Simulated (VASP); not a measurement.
# BeCd (Pm-3m) in VASP: further runs, part 2 of 2

VASP 6.6.1.

**3. Relaxation of cell and atoms, PBEsol**

This run uses another cell than the first one, of 14.26 Å³/atom.

INCAR

```
PREC = Accurate ; ENCUT = 600
EDIFF = 1E-7 ; ISMEAR = 1
SIGMA = 0.2 ; LREAL = False
LASPH = True ; NELM = 100
ALGO = Normal ; ISIF = 3
LWAVE = False ; LCHARG = False
GGA = PS ; IBRION = 2
NSW = 80 ; EDIFFG = -0.001
```

KPOINTS

```
regular mesh
0
Gamma
  16 16 16
```

POSCAR

```
BeCd
1.0
    3.0554157576      0.0000000000      0.0000000000
    0.0000000000      3.0554157576      0.0000000000
    0.0000000000      0.0000000000      3.0554157576
Be Cd
1 1
Direct
    0.0000000000      0.0000000000      0.0000000000
    0.5000000000      0.5000000000      0.5000000000
```

Potentials or basis: VASP PAW PBE potentials, release 64 (Be, Cd).

Launch:

```sh
cat potpaw_PBE.64/Be/POTCAR potpaw_PBE.64/Cd/POTCAR > POTCAR
mpirun -np 1 vasp_std > vasp.out
```

OUTCAR:

```text
PREC = Accurate
   ENCUT = 600
   EDIFF = 1E-7
   ISMEAR = 1
   LREAL = False
   LASPH = True
   NELM = 100
   ISIF = 3
   GGA = PS
   IBRION = 2
   NSW = 80
   EDIFFG = -0.001

 ion  position               nearest neighbor table
   1  0.000  0.000  0.000-   2 2.65   2 2.65   2 2.65   2 2.65   2 2.65   2 2.65   2 2.65   2 2.65

   2  0.500  0.500  0.500-   1 2.65   1 2.65   1 2.65   1 2.65   1 2.65   1 2.65   1 2.65   1 2.65

  LATTYP: Found a simple cubic cell.
 ALAT       =     3.0554157576

  Lattice vectors:

 A1 = (   3.0554157576,   0.0000000000,   0.0000000000)
 A2 = (   0.0000000000,   3.0554157576,   0.0000000000)
 A3 = (   0.0000000000,   0.0000000000,   3.0554157576)

Analysis of symmetry for initial positions (statically):
=====================================================================
 Subroutine PRICEL returns:
 Original cell was already a primitive cell.

 Routine SETGRP: Setting up the symmetry group for a
 simple cubic supercell.

 Subroutine GETGRP returns: Found 48 space group operations
 (whereof 48 operations were pure point group operations)
 out of a pool of 48 trial point group operations.

The static configuration has the point symmetry O_h .

Analysis of symmetry for dynamics (positions and initial velocities):
=====================================================================
 Subroutine PRICEL returns:
 Original cell was already a primitive cell.

 Routine SETGRP: Setting up the symmetry group for a
 simple cubic supercell.

 Subroutine GETGRP returns: Found 48 space group operations
 (whereof 48 operations were pure point group operations)
 out of a pool of 48 trial point group operations.

The dynamic configuration has the point symmetry O_h .

 Subroutine INISYM returns: Found 48 space group operations
 (whereof 48 operations are pure point group operations),
 and found     1 'primitive' translations

----------------------------------------------------------------------------------------

                                     Primitive cell
[... 146 lines left out ...]
  --------------------------------------------------------------------------------------
  -------------------------------------------------------------------------------------
  Total        0.1095785      0.1095785      0.1095785     -0.0000000      0.0000000     -0.0000000
  in kB        6.1549557      6.1549557      6.1549557     -0.0000000      0.0000000     -0.0000000
  external PRESSURE =       6.1549557 kB  Pullay stress =       0.0000000 kB
[... 89 lines left out ...]
  FREE ENERGIE OF THE ION-ELECTRON SYSTEM (eV)
  ---------------------------------------------------
  free  energy   TOTEN  =        -4.2551720795 eV

  energy  without entropy=       -4.2541643901  energy(sigma->0) =       -4.25483618

[... ionic steps 4 to 7 ...]

--------------------------------------- Ionic step        8  -------------------------------------------

 number of electron      13.9999987 magnetization

------------------------ aborting loop because EDIFF is reached ----------------------------------------
[... 67 lines left out ...]
--------------------------------------- Ionic step       10  -------------------------------------------

 number of electron      13.9999987 magnetization

 Free energy of the ion-electron system (eV)
  ---------------------------------------------------
  ext. energy  EPLUGINS =         0.00000000
  ---------------------------------------------------
  free energy    TOTEN  =        -4.25517212 eV

  energy without entropy =       -4.25416458  energy(sigma->0) =       -4.25483628

 E-fermi :   5.0905     XC(G=0): -11.2841

 val. band max:        5.0745585459   @ k =   0.4375   0.3750   0.0000
 cond. band min:       5.0944235612   @ k =   0.3750   0.3750   0.3750
 fundamental gap:      0.0198650153
 Fermi energy:         5.0904976550

 k-point     1 :       0.0000    0.0000    0.0000
  band No.  band energies     occupation
      1      -5.7316      2.00000
      2      -5.4573      2.00000
      3      -5.4573      2.00000
      4      -4.3138      2.00000
      5      -4.3138      2.00000
      6      -4.3138      2.00000
      7       7.6498     -0.00000
      8       7.6498     -0.00000
      9       7.6498     -0.00000
     10      13.7260      0.00000
     11      13.7260      0.00000
[... 309 lines left out ...]
 k-point    24 :       0.5000    0.1250    0.0000
  band No.  band energies     occupation
      1      -5.2657      2.00000
      2      -5.0169      2.00000
      3      -4.9418      2.00000
      4      -4.7496      2.00000
      5      -4.3290      2.00000
      6      -1.0204      2.00000
      7      -0.8810      2.00000
      8       9.6196      0.00000
      9      11.0409      0.00000
     10      11.5329      0.00000
     11      14.9239      0.00000

 [... further k-points ...]

------------------------ aborting loop because EDIFF is reached ----------------------------------------

  FORCE on cell =-STRESS in cart. coord.  units (eV):
  Direction    XX          YY          ZZ          XY          YZ          ZX
  --------------------------------------------------------------------------------------
  -------------------------------------------------------------------------------------
  Total        0.0019988      0.0019988      0.0019988      0.0000000     -0.0000000     -0.0000000
  in kB        0.1114890      0.1114890      0.1114890      0.0000000     -0.0000000     -0.0000000
  external PRESSURE =       0.1114890 kB  Pullay stress =       0.0000000 kB
[... 17 lines left out ...]
  FREE ENERGIE OF THE ION-ELECTRON SYSTEM (eV)
  ---------------------------------------------------
  free  energy   TOTEN  =        -4.2551721217 eV

  energy  without entropy=       -4.2541645834  energy(sigma->0) =       -4.25483628

 reached required accuracy - stopping structural energy minimisation
```

CONTCAR:

```text
BeCd
   1.00000000000000
     3.0625228158219473    0.0000000000000000   -0.0000000000000000
    -0.0000000000000000    3.0625228158219473    0.0000000000000000
     0.0000000000000000   -0.0000000000000000    3.0625228158219473
  Be              Cd
     1     1
Direct
     0.0000000000000000    0.0000000000000000    0.0000000000000000
     0.5000000000000000    0.5000000000000000    0.5000000000000000

  0.00000000E+00  0.00000000E+00  0.00000000E+00
  0.00000000E+00  0.00000000E+00  0.00000000E+00
```

Wall time 65 s (1 thread of Intel Xeon 6975P-C (Granite Rapids), shared host); peak memory 0.2 GiB.

Results:

* Free energy: -4.2552 eV
* Relaxed volume: 14.36 Å³/atom
* Relaxed cell: a = 3.063 Å, b = 3.063 Å, c = 3.063 Å, α = 90.00°, β = 90.00°, γ = 90.00°
* Space group after relaxing (to 0.1 Å): Pm-3m (No. 221)
* Energy gained by relaxing: 0.2 meV/atom
* Ionic steps: 10
* Pressure after relaxing: 0.0 GPa
* Band gap on the k mesh: zero (bands 7 and 8 overlap by 3.55 eV)

Step by step:
```csv
step,energy change (eV),largest force (eV/Å),pressure (GPa),volume (Å³)
1,0.0000,0.0000,0.62,28.52
2,-0.0004,0.0000,-0.08,28.75
3,-0.0004,0.0000,-0.01,28.72
4,-0.0004,0.0000,0.03,28.72
5,-0.0004,0.0000,0.02,28.72
6,-0.0004,0.0000,0.01,28.72
7,-0.0004,0.0000,0.02,28.72
8,-0.0004,0.0000,0.02,28.72
9,-0.0004,0.0000,0.02,28.72
10,-0.0004,0.0000,0.01,28.72
```

Final structure:
```yaml
crystal:
  lattice:
    - [3.06252, 0.00000, 0.00000]
    - [0.00000, 3.06252, 0.00000]
    - [0.00000, 0.00000, 3.06252]
  atoms:
    - { symbol: Be, position: [0.00000, 0.00000, 0.00000] }
    - { symbol: Cd, position: [0.50000, 0.50000, 0.50000] }
```

Caveat: the PAW data sets were made with another functional, which shifts forces and pressure a little.
